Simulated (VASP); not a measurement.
These are PBE GGA with D4 dispersion, VASP's PBE PAW potentials (set 64) (plane waves; VASP 6.6.1) values and carry that method's errors.

A VASP calculation is set up with these files.

**INCAR**
```
SYSTEM=VN
PREC=Accurate; ENCUT=520; LREAL=.FALSE.
LASPH=.TRUE.
EDIFF=1E-7; NELM=100; ALGO=Normal
LMAXMIX=4
ISMEAR=1; SIGMA=0.1
GGA=PE; IVDW=13
ISIF=2
LWAVE=.FALSE.; LCHARG=.FALSE.
```

**KPOINTS**
```
Automatic mesh
0
Gamma
15 15 15
0 0 0
```

### POSCAR
```
VN
1
    0.0000000000     2.0217969011     2.0217969011
    2.0217969011     0.0000000000     2.0217969011
    2.0217969011     2.0217969011     0.0000000000
V N
1 1
Direct
  0.0000000000   0.0000000000   0.0000000000
  0.5000000000   0.5000000000   0.5000000000
```

POTCAR, in this order: V_sv N (PBE.64 set). Program: vasp_std.

What VASP printed:

OSZICAR:
```
       N       E                     dE             d eps       ncg     rms          rms(c)
DAV:   1     0.148455874502E+03    0.14846E+03   -0.10085E+04  3128   0.158E+03
DAV:   2    -0.170587919922E+02   -0.16551E+03   -0.16001E+03  3365   0.430E+02
DAV:   3    -0.244400040945E+02   -0.73812E+01   -0.72852E+01  3394   0.925E+01
DAV:   4    -0.245432340257E+02   -0.10323E+00   -0.10291E+00  3615   0.105E+01
DAV:   5    -0.245443912468E+02   -0.11572E-02   -0.11570E-02  3388   0.102E+00    0.334E+01
DAV:   6    -0.202240645425E+02    0.43203E+01   -0.31070E+01  3925   0.739E+01    0.934E+00
DAV:   7    -0.193693228593E+02    0.85474E+00   -0.71107E+00  3580   0.353E+01    0.109E+01
DAV:   8    -0.192781638329E+02    0.91159E-01   -0.81739E-01  3324   0.140E+01    0.171E+00
DAV:   9    -0.192432333860E+02    0.34930E-01   -0.96177E-02  3664   0.481E+00    0.299E-01
DAV:  10    -0.192430583169E+02    0.17507E-03   -0.57394E-03  3265   0.927E-01    0.279E-01
DAV:  11    -0.192429113501E+02    0.14697E-03   -0.64284E-04  3190   0.350E-01    0.603E-02
DAV:  12    -0.192429229444E+02   -0.11594E-04   -0.13414E-04  3205   0.132E-01    0.763E-02
DAV:  13    -0.192429108266E+02    0.12118E-04   -0.47872E-05  3175   0.754E-02    0.429E-03
DAV:  14    -0.192429109016E+02   -0.74993E-07   -0.62451E-07  3395   0.950E-03
   1 F= -.20034535E+02 E0= -.20034165E+02  d E =-.110950E-02
```

File OUTCAR:
```
------------------------ aborting loop because EDIFF is reached ----------------------------------------
  Edisp (eV):   -0.79162
  FORCE on cell =-STRESS in cart. coord.  units (eV):
  Direction    XX          YY          ZZ          XY          YZ          ZX
  --------------------------------------------------------------------------------------
  Total       1.08627     1.08627     1.08627     0.00000    -0.00000    -0.00000
  in kB     105.29420   105.29420   105.29420     0.00000    -0.00000    -0.00000
  external pressure =      105.29 kB  Pullay stress =        0.00 kB
  volume of cell :       16.53
      direct lattice vectors                 reciprocal lattice vectors
     0.000000000  2.021796901  2.021796901    -0.247304761  0.247304761  0.247304761
     2.021796901  0.000000000  2.021796901     0.247304761 -0.247304761  0.247304761
     2.021796901  2.021796901  0.000000000     0.247304761  0.247304761 -0.247304761
  FREE ENERGIE OF THE ION-ELECTRON SYSTEM (eV)
  ---------------------------------------------------
  free  energy   TOTEN  =       -20.0345351572 eV

  energy  without entropy=      -20.0334256618  energy(sigma->0) =      -20.03416533
```
(Selected blocks of OUTCAR.)

The compound is VN in the rock salt structure, which distorts at low temperature. This cell is one point of a volume scan, at 0.97 of the reference volume. The run is not spin-polarised, so no magnetic state was tried. VASP warned that the highest band is occupied, so more bands are needed.
